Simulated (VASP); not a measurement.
All values below come from HSE06 screened hybrid, VASP's PBE PAW potentials (set 64) (plane waves; VASP).

The input files of a VASP run:

**POSCAR**
```
C36Si35
1
    4.6409808259    -8.0384148410     0.0000000000
    4.6409808259     8.0384148410     0.0000000000
    0.0000000000     0.0000000000    10.1276834097
Si C
35 36
Direct
  0.9989160185   0.0002633443   0.0003274935
  0.0024998909   0.0028576115   0.4995164842
  0.2213742271   0.1094984158   0.7504551703
  0.1173691054   0.2253539750   0.2507263321
  0.9990604615   0.3321137057   0.0003100662
  0.0027265821   0.3330472575   0.4994719093
  0.2215695878   0.4452698916   0.7504097285
  0.1114770566   0.5552560301   0.2511505467
  0.0000060809   0.6666918123   0.9997017093
  0.0000379828   0.6667149778   0.5001580556
  0.2228209606   0.7781384321   0.7489473265
  0.1113985605   0.8896419048   0.2511352896
  0.3345942854   0.0003578951   0.0003206586
  0.3336190460   0.0030178119   0.4994874066
  0.5552839161   0.1115531813   0.7510784757
  0.4411910853   0.2254722638   0.2507212738
  0.3332348897   0.3332990885   0.0033857809
  0.5570888753   0.4452998421   0.7504102380
  0.4411501448   0.5491789090   0.2507169928
  0.3346687388   0.6677075903   0.0003118821
  0.3337203293   0.6641820332   0.4994817627
  0.5553432822   0.7773405399   0.7510808269
  0.4439721342   0.8887795871   0.2513411967
  0.6666732037   0.0001198747   0.0006628340
  0.6666643408   0.0001866536   0.5008440520
  0.8895102153   0.1114521936   0.7510753089
  0.7779678346   0.2227741058   0.2513449310
  0.6663957275   0.3321930056   0.0003444434
  0.6637017361   0.3331874441   0.4995073985
  0.8886997835   0.4439465303   0.7489634041
  0.7769973871   0.5553264070   0.2511464429
  0.6663357088   0.6677525173   0.0003398558
  0.6636522827   0.6640979832   0.4995271789
  0.8886187710   0.7780550889   0.7489919194
  0.7778459035   0.8887751507   0.2513557506
  0.9983399173   0.9990114248   0.8140739616
  0.9999465494   0.0004159269   0.3119853068
  0.2081897122   0.0832728847   0.5710070617
  0.1077172272   0.2205125060   0.0595964710
  0.9985156231   0.3327580990   0.8140206195
  0.0001102823   0.3330193332   0.3119837639
  0.2085741837   0.4583354462   0.5709149093
  0.1111996570   0.5555671375   0.0613065295
  0.0000665490   0.6667312527   0.8116153236
  0.9999585480   0.6667521278   0.3122023910
  0.2234905430   0.7784935267   0.5600144527
  0.1111143104   0.8890049264   0.0613053927
  0.3340009043   0.9990984957   0.8140366083
  0.3335911890   0.0005206143   0.3119833078
  0.5555455478   0.1112356101   0.5617219926
  0.4460724456   0.2206354004   0.0596134559
  0.3332737647   0.3332807454   0.8131158873
  0.3332187396   0.3333148951   0.2925248108
  0.5831683596   0.4584021625   0.5710188230
  0.4460456101   0.5588199312   0.0595965467
  0.3340473717   0.6683612659   0.8140026352
  0.3337184526   0.6666704312   0.3119736525
  0.5556238607   0.7780284803   0.5617511329
  0.4451534979   0.8893409746   0.0625521407
  0.6667271759   0.0001552135   0.8128268603
  0.6666423039   0.0001521072   0.3134284715
  0.8888525167   0.1111640403   0.5617422938
  0.7774745326   0.2216394605   0.0625382402
  0.6676887086   0.3328431474   0.8140584707
  0.6661278748   0.3331154927   0.3119994518
  0.8883421925   0.4432356810   0.5600071299
  0.7777202565   0.5556922558   0.0613225250
  0.6676258789   0.6683403781   0.8140618465
  0.6661257466   0.6666850357   0.3119797284
  0.8882026191   0.7783736458   0.5600400111
  0.7773662114   0.8893338883   0.0625906682
```

KPOINTS:
```
Automatic mesh
0
Gamma
1 1 1
0 0 0
```

**INCAR**
```
AEXX = 0.25
ALGO = Normal
EDIFF = 1E-5
ENCUT = 400
GGA = PE
HFSCREEN = 0.2
ISIF = 0
ISMEAR = 0
ISYM = 0
LASPH = .True.
LCHARG = .False.
LHFCALC = .True.
LREAL = Auto
LWAVE = .False.
NELECT = 286.0
NELM = 50
NELMIN = 4
PREC = Normal
PRECFOCK = Fast
SIGMA = 0.05
SYSTEM = C36Si35
```

POTCAR, in this order: Si C (PBE.64 set). Program: vasp_gam. Read from the step before: WAVECAR.

Output of the run:

OSZICAR:
```
       N       E                     dE             d eps       ncg     rms          rms(c)
DAV:   1    -0.589414491452E+03   -0.58941E+03   -0.11110E+01   360   0.784E+00    0.156E+01
DAV:   2    -0.589483116788E+03   -0.68625E-01   -0.32598E-01   396   0.133E+00    0.112E+01
DAV:   3    -0.589466030882E+03    0.17086E-01   -0.18959E-01   441   0.831E-01    0.679E+00
DAV:   4    -0.589484476200E+03   -0.18445E-01   -0.15241E-01   459   0.944E-01    0.458E+00
DAV:   5    -0.589368198006E+03    0.11628E+00   -0.11228E+00   477   0.239E+00    0.256E+00
DAV:   6    -0.589700008910E+03   -0.33181E+00   -0.21871E+00   414   0.114E+00    0.493E+00
DAV:   7    -0.589104958664E+03    0.59505E+00   -0.33534E+00   459   0.457E+00    0.208E+00
DAV:   8    -0.589918252991E+03   -0.81329E+00   -0.74837E+00   414   0.266E+00    0.587E+00
DAV:   9    -0.589175000020E+03    0.74325E+00   -0.37374E+00   477   0.532E+00    0.288E+00
DAV:  10    -0.589922647523E+03   -0.74765E+00   -0.10282E+01   414   0.402E+00    0.614E+00
DAV:  11    -0.589120409529E+03    0.80224E+00   -0.33537E+00   468   0.534E+00    0.280E+00
DAV:  12    -0.589972719970E+03   -0.85231E+00   -0.12143E+01   441   0.397E+00    0.613E+00
DAV:  13    -0.589242838743E+03    0.72988E+00   -0.35250E+00   459   0.530E+00    0.293E+00
DAV:  14    -0.589849399166E+03   -0.60656E+00   -0.10037E+01   432   0.414E+00    0.588E+00
DAV:  15    -0.589223689527E+03    0.62571E+00   -0.28034E+00   468   0.508E+00    0.284E+00
DAV:  16    -0.589894052536E+03   -0.67036E+00   -0.11203E+01   414   0.395E+00    0.612E+00
DAV:  17    -0.589209126903E+03    0.68493E+00   -0.35264E+00   468   0.527E+00    0.287E+00
DAV:  18    -0.589862070654E+03   -0.65294E+00   -0.10056E+01   423   0.403E+00    0.574E+00
DAV:  19    -0.589284658050E+03    0.57741E+00   -0.26131E+00   468   0.498E+00    0.289E+00
DAV:  20    -0.589854550641E+03   -0.56989E+00   -0.10683E+01   441   0.399E+00    0.618E+00
DAV:  21    -0.589156146246E+03    0.69840E+00   -0.36113E+00   468   0.533E+00    0.280E+00
DAV:  22    -0.589897287451E+03   -0.74114E+00   -0.10497E+01   414   0.395E+00    0.569E+00
DAV:  23    -0.589331176231E+03    0.56611E+00   -0.25307E+00   468   0.496E+00    0.294E+00
DAV:  24    -0.589819482984E+03   -0.48831E+00   -0.10230E+01   432   0.406E+00    0.621E+00
DAV:  25    -0.589117679138E+03    0.70180E+00   -0.35876E+00   468   0.532E+00    0.276E+00
DAV:  26    -0.589924471360E+03   -0.80679E+00   -0.10960E+01   405   0.389E+00    0.566E+00
DAV:  27    -0.589362438405E+03    0.56203E+00   -0.24678E+00   459   0.496E+00    0.300E+00
DAV:  28    -0.589797883994E+03   -0.43545E+00   -0.10018E+01   423   0.416E+00    0.623E+00
DAV:  29    -0.589089854643E+03    0.70803E+00   -0.35370E+00   468   0.531E+00    0.273E+00
DAV:  30    -0.589945722906E+03   -0.85587E+00   -0.11407E+01   405   0.386E+00    0.566E+00
DAV:  31    -0.589385364030E+03    0.56036E+00   -0.24540E+00   459   0.497E+00    0.302E+00
DAV:  32    -0.589778001648E+03   -0.39264E+00   -0.97448E+00   423   0.421E+00    0.623E+00
DAV:  33    -0.589071057216E+03    0.70694E+00   -0.34756E+00   477   0.531E+00    0.271E+00
DAV:  34    -0.589960420151E+03   -0.88936E+00   -0.11744E+01   405   0.383E+00    0.567E+00
DAV:  35    -0.589400281412E+03    0.56014E+00   -0.24462E+00   432   0.498E+00    0.304E+00
DAV:  36    -0.589765099373E+03   -0.36482E+00   -0.95593E+00   432   0.424E+00    0.624E+00
DAV:  37    -0.589056489957E+03    0.70861E+00   -0.34135E+00   468   0.531E+00    0.271E+00
DAV:  38    -0.589974347427E+03   -0.91786E+00   -0.12081E+01   405   0.383E+00    0.569E+00
DAV:  39    -0.589409727642E+03    0.56462E+00   -0.24561E+00   441   0.500E+00    0.305E+00
DAV:  40    -0.589755258979E+03   -0.34553E+00   -0.94049E+00   423   0.425E+00    0.623E+00
DAV:  41    -0.589048044402E+03    0.70721E+00   -0.33698E+00   468   0.531E+00    0.270E+00
DAV:  42    -0.589981701837E+03   -0.93366E+00   -0.12273E+01   405   0.382E+00    0.570E+00
DAV:  43    -0.589415601560E+03    0.56610E+00   -0.24556E+00   441   0.501E+00    0.305E+00
DAV:  44    -0.589749892957E+03   -0.33429E+00   -0.93219E+00   423   0.426E+00    0.623E+00
DAV:  45    -0.589043922760E+03    0.70597E+00   -0.33546E+00   495   0.529E+00    0.269E+00
DAV:  46    -0.589984081500E+03   -0.94016E+00   -0.12348E+01   405   0.378E+00    0.570E+00
DAV:  47    -0.589420053028E+03    0.56403E+00   -0.24621E+00   432   0.502E+00    0.305E+00
DAV:  48    -0.589744926379E+03   -0.32487E+00   -0.92191E+00   432   0.426E+00    0.623E+00
DAV:  49    -0.589039592306E+03    0.70533E+00   -0.33352E+00   486   0.528E+00    0.269E+00
DAV:  50    -0.589987292118E+03   -0.94770E+00   -0.12430E+01   405   0.378E+00
   1 F= -.58998729E+03 E0= -.58998717E+03  d E =-.247501E-03
```

File OUTCAR:
```
------------------------ aborting loop EDIFF was not reached (unconverged)  ----------------------------
  volume of cell :      755.65
      direct lattice vectors                 reciprocal lattice vectors
     4.640980826 -8.038414841  0.000000000     0.107735847 -0.062201318  0.000000000
     4.640980826  8.038414841  0.000000000     0.107735847  0.062201318  0.000000000
     0.000000000  0.000000000 10.127683410     0.000000000  0.000000000  0.098739263
  FREE ENERGIE OF THE ION-ELECTRON SYSTEM (eV)
  ---------------------------------------------------
  free  energy   TOTEN  =      -589.9872921178 eV

  energy  without entropy=     -589.9870446170  energy(sigma->0) =     -589.98716837

  exchange ACFDT corr.  =         0.00000000  see jH, gK, PRB 81, 115126
```
(Selected blocks of OUTCAR.)

**stdout**
```
...
DAV:  31    -0.589385364030E+03    0.56036E+00   -0.24540E+00   459   0.497E+00    0.302E+00
DAV:  32    -0.589778001648E+03   -0.39264E+00   -0.97448E+00   423   0.421E+00    0.623E+00
DAV:  33    -0.589071057216E+03    0.70694E+00   -0.34756E+00   477   0.531E+00    0.271E+00
DAV:  34    -0.589960420151E+03   -0.88936E+00   -0.11744E+01   405   0.383E+00    0.567E+00
DAV:  35    -0.589400281412E+03    0.56014E+00   -0.24462E+00   432   0.498E+00    0.304E+00
DAV:  36    -0.589765099373E+03   -0.36482E+00   -0.95593E+00   432   0.424E+00    0.624E+00
DAV:  37    -0.589056489957E+03    0.70861E+00   -0.34135E+00   468   0.531E+00    0.271E+00
DAV:  38    -0.589974347427E+03   -0.91786E+00   -0.12081E+01   405   0.383E+00    0.569E+00
DAV:  39    -0.589409727642E+03    0.56462E+00   -0.24561E+00   441   0.500E+00    0.305E+00
DAV:  40    -0.589755258979E+03   -0.34553E+00   -0.94049E+00   423   0.425E+00    0.623E+00
DAV:  41    -0.589048044402E+03    0.70721E+00   -0.33698E+00   468   0.531E+00    0.270E+00
DAV:  42    -0.589981701837E+03   -0.93366E+00   -0.12273E+01   405   0.382E+00    0.570E+00
DAV:  43    -0.589415601560E+03    0.56610E+00   -0.24556E+00   441   0.501E+00    0.305E+00
DAV:  44    -0.589749892957E+03   -0.33429E+00   -0.93219E+00   423   0.426E+00    0.623E+00
DAV:  45    -0.589043922760E+03    0.70597E+00   -0.33546E+00   495   0.529E+00    0.269E+00
DAV:  46    -0.589984081500E+03   -0.94016E+00   -0.12348E+01   405   0.378E+00    0.570E+00
DAV:  47    -0.589420053028E+03    0.56403E+00   -0.24621E+00   432   0.502E+00    0.305E+00
DAV:  48    -0.589744926379E+03   -0.32487E+00   -0.92191E+00   432   0.426E+00    0.623E+00
DAV:  49    -0.589039592306E+03    0.70533E+00   -0.33352E+00   486   0.528E+00    0.269E+00
DAV:  50    -0.589987292118E+03   -0.94770E+00   -0.12430E+01   405   0.378E+00

 -----------------------------------------------------------------------------
|                                                                             |
|           W    W    AA    RRRRR   N    N  II  N    N   GGGG   !!!           |
|           W    W   A  A   R    R  NN   N  II  NN   N  G    G  !!!           |
|           W    W  A    A  R    R  N N  N  II  N N  N  G       !!!           |
|           W WW W  AAAAAA  RRRRR   N  N N  II  N  N N  G  GGG   !            |
|           WW  WW  A    A  R   R   N   NN  II  N   NN  G    G                |
|           W    W  A    A  R    R  N    N  II  N    N   GGGG   !!!           |
|                                                                             |
|     The electronic self-consistency was not achieved in the given           |
|     number of steps (NELM). The forces and other quantities evaluated       |
|     might not be reliable so examine the results carefully. If you find     |
|     spurious results, we suggest increasing NELM, if you were close to      |
|     convergence or switching to a different ALGO or adjusting the           |
|     density mixing parameters otherwise.                                    |
|                                                                             |
 -----------------------------------------------------------------------------

   1 F= -.58998729E+03 E0= -.58998717E+03  d E =-.247501E-03
```

Convergence was not reached.

The cell is charged, with a uniform compensating background. The supercell is sampled at Γ alone, which is coarse: total energies, pressure and levels can be off, energies of defects by several tenths of an eV.

The cell is a supercell with a defect, built from SiC (4h): vac_Si, charge -2. The cell's shape comes from a PBE relaxation. The run is not spin-polarised, so no state with unpaired spins was tried.
